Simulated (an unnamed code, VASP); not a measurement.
# Cross-check of Sb (antimonene monolayer) between VASP and the unnamed code, part 2 of 2

One calculation is typed for both programs; each brings its own data sets. How far apart do they land? The cell is taken from a series of runs on this material, whose earlier steps may have relaxed, scaled, displaced or heated it; both programs get it as it stands.

VASP 6.6.1 and the unnamed code.

So far: The starting structure; the unnamed code: single point, PBE with D3(BJ); VASP: single point, PBE with D3(BJ); Differences.

## (5) VASP: single point, PBE, spin-orbit coupling

Level of this step: PBE, spin-orbit coupling; plane waves and PAW (Sb) (VASP).

With cell and atoms fixed, the geometry can't cause a difference; cores, projectors, grids and the points listed under the comparison can.

Contents of INCAR:

```
SYSTEM = Sb
PREC = Accurate
ENCUT = 400
EDIFF = 1E-06
NELM = 200
ISMEAR = -1
SIGMA = 0.02585
LREAL = .FALSE.
ALGO = Normal
GGA = PE
LNONCOLLINEAR = .TRUE.
MAGMOM = 0 0 0 0 0 0
NBANDS = 22
GGA_COMPAT = .FALSE.
LASPH = .TRUE.
LSORBIT = .TRUE.
LORBIT = 11
LWAVE = .FALSE.
LCHARG = .FALSE.
ISIF = 2
LDIPOL = .TRUE.
IDIPOL = 3
DIPOL = 0.5 0.5 0.5
LVHAR = .TRUE.
EFERMI = MIDGAP
NELMDL = -8
KPAR = 2
```

Contents of POSCAR:

```
Sb
1.0
    4.0668802835      0.0000000000      0.0000000000
   -2.0334401417      3.5220216396      0.0000000000
    0.0000000000      0.0000000000     19.6510514576
Sb
2
Direct
    0.6666666667      0.3333333333      0.4579907604
    0.3333333334      0.6666666666      0.5420092396
```

Contents of KPOINTS:

```
Automatic mesh
0
Gamma
12 12 1
0 0 0
```

The projector-augmented-wave data sets are Sb (PBE family, release 64).

Command:

```console
> mpirun -np 2 vasp_ncl
```

Numbers of over 12 decimals in the logs are rounded to 6 here.

The log of the run:

```text
[... set-up lines as in an earlier step ...]
 entering main loop
       N       E                     dE             d eps       ncg     rms          rms(c)
DAV:   1     0.510848149610E+02    0.51085E+02   -0.22497E+03   836   0.476E+02
DAV:   2    -0.257348172354E+01   -0.53658E+02   -0.51055E+02  1236   0.981E+01
DAV:   3    -0.812377819114E+01   -0.55503E+01   -0.55142E+01  1128   0.356E+01
DAV:   4    -0.827367195668E+01   -0.14989E+00   -0.14982E+00  1070   0.708E+00
[...]
DAV:  22    -0.822885600778E+01   -0.48400E-05   -0.12499E-07   796   0.104E-03    0.125E-04
DAV:  23    -0.822885797745E+01   -0.19697E-05   -0.68162E-08   860   0.681E-04    0.657E-05
DAV:  24    -0.822885845922E+01   -0.48177E-06   -0.12277E-08   750   0.293E-04
   1 F= -.82288585E+01 E0= -.82288585E+01  d E =-.740220E-09  mag=     0.0000    -0.0000     0.0000
```

Parts of OUTCAR (step 5):

```text
  Total        0.5812139      0.5812139      0.2121181      0.0000000     -0.0000000      0.0000000
  in kB        3.3083192      3.3083192      1.2073944      0.0000000     -0.0000000      0.0000000
  external PRESSURE =       2.6080109 kB  Pullay stress =       0.0000000 kB

 POSITION                                       TOTAL-FORCE (eV/Angst)
 -----------------------------------------------------------------------------------
      2.03344      1.17401      9.00000        -0.000000      0.000000     -0.131325
      0.00000      2.34801     10.65105         0.000000     -0.000000      0.131325
 -----------------------------------------------------------------------------------
    total drift:                               -0.000000      0.000000      0.000000

  FREE ENERGIE OF THE ION-ELECTRON SYSTEM (eV)
  ---------------------------------------------------
  free  energy   TOTEN  =        -8.2288584592 eV

  energy  without entropy=       -8.2288584585  energy(sigma->0) =       -8.22885846

 magnetization (x)
# of ion       s       p       d       tot
------------------------------------------
    1       -0.000   0.000  -0.000  -0.000
    2       -0.000  -0.000  -0.000  -0.000
--------------------------------------------------
tot         -0.000  -0.000  -0.000  -0.000

 magnetization (y)
# of ion       s       p       d       tot
------------------------------------------
    1       -0.000   0.000   0.000  -0.000
    2        0.000   0.000   0.000   0.000
--------------------------------------------------
tot          0.000   0.000   0.000   0.000

 magnetization (z)
# of ion       s       p       d       tot
------------------------------------------
    1        0.000   0.000   0.000   0.000
    2        0.000   0.000   0.000   0.000
--------------------------------------------------
tot          0.000   0.000   0.000   0.000

[... 1 part as in an earlier step ...]

[... 2 further parts left out ...]
[key lines of the parts left out:]
E-fermi :  -1.5808
```

## (6) the unnamed code: single point, PBE, spin-orbit coupling

The same cell, functional, mesh and smearing now go to the unnamed code, which takes its cutoff from its data sets.

The cell is taken from a series of runs on this material, whose earlier steps may have relaxed, scaled, displaced or heated it; both programs get it as it stands.

Contents of input.yaml:

```yaml
crystal:
  lattice:
    - [4.0668802835, 0.0, 0.0]
    - [-2.0334401417, 3.5220216396, 0.0]
    - [0.0, 0.0, 19.6510514576]
  atoms:
    - { symbol: Sb, position: [0.6666666667, 0.3333333333, 0.4579907604] }
    - { symbol: Sb, position: [0.3333333333, 0.6666666667, 0.5420092396] }
kpoints:
  mp_grid: { grid: [12, 12, 1] }
  band_path:
    path: [[0, 0, 0], [0.5, 0, 0], [0.33333333, 0.33333333, 0], [0, 0, 0]]
    npoints: 16
hamiltonian:
  xc: pbe
  pseudopotentials: { kind: paw_fr }
magnetization:
  noncollinear: true
  spin_orbit: true
scf:
  occupations: { method: fermi_dirac, width: 0.02585 }
  convergence: { dr2_threshold: 1.0e-09 }
efield:
  axis: 3
  dipole_correction: true
  ramp_position: 0.97
  ramp_width: 0.06
  amplitude: 0
output:
  write_potential: true
  write_density: true
  volumetric_format: npy
```

Command:

```console
> dft run input.yaml --threads 2 --pin off --max-ram 3072MiB --backend cpu --events-out ev --progress --plain --runs-dir out
```

The log of the run:

```text
[...]
non-collinear run that drives no moment, with spin-orbit: no starting moment large enough to seed its density (crystal.atoms[].spin), no starting occupations that ask for one, no magnetisation constraint and no magnetic field, so the semilocal B_xc is pinned to zero
Crystal: 2 atoms, lattice volume = 281.475 Å³
[...]
k-point 1: bands = [... 26 lower, -2.2354, -2.2354, -1.7314, -1.7314, 0.3840, 0.3840, 1.0375, 1.0375, ... 4 higher]
  k-point 2: bands = [... 26 lower, -2.4876, -2.4876, -2.0707, -2.0707, 0.0582, 0.0582, 1.5380, 1.5380, ... 4 higher]
  k-point 18: bands = [... 26 lower, -3.7037, -3.7037, -3.5237, -3.5237, -0.3324, -0.3324, 1.7620, 1.7620, ... 4 higher]
[key lines of the parts left out:]
SCF converged after 9 iterations
Magnetization: |M| = 0.0000 μB,  M = (+0.0000, +0.0000, +0.0000) μB
Free energy (F): -12973.641183 eV
Fermi energy:    -0.949101 eV
Dipole field:    D = 0.000008 V/Å  (p = 0.000013 e·Å, saw-weighted, corrected)
Work function:   Φ+ = 3.9906 eV   Φ− = 3.9908 eV
```

The job ended after 2 min (2 threads of Arm Neoverse N1, shared host).

## (7) Side by side

What differs besides the data sets and the points named for the pairs above, as far as they apply: spin-orbit coupling enters by fully relativistic files in the unnamed code and inside the spheres in VASP; the data sets hold 30 valence electrons in the unnamed code (on its fully relativistic PAW (standard-fr) files) and 10 in VASP. Total energies have different zeros and are not compared.

Both answers:

```csv
quantity,unnamed code,VASP,difference
gap on the k mesh (eV),0.900,0.911,-0.011
```

A gap on the mesh is an upper bound, since the band edges may lie between its points. Where the cell holds vacuum, a pressure given here is an average over it and none of the material.

## (8) Summary of results

```yaml
difference_in_gap_on_the_k_mesh_single_point_pbe_with_d3_bj: -0.0070 eV
difference_in_gap_on_the_k_mesh_single_point_pbe_spin_orbit_coupling: -0.011 eV
```

The difference in gap on the k mesh is -0.011 eV (single point, PBE, spin-orbit coupling), within the 0.08 eV picked in this series as the mark of a large difference. The data sets hold unlike numbers of valence electrons (30 in the unnamed code and 10 in VASP), so part of the differences may come from the potentials. How closely two codes agree says nothing of how well the functional describes the real material.

[Lines on the potential files, build, host, timing and source positions are cut from VASP's logs without a mark.]

[Logs are printed without paths, hosts, clocks, repeated set-up lines and the standing remarks that a program may print on its own settings, such as how far it seeks lower states.]

[Hosts, paths, dates, database ids (printed as entryN), source tags and the programs' standing remarks are cut or masked in the printed files.]

[VASP runs that did not converge can be left out without a line of their own.]
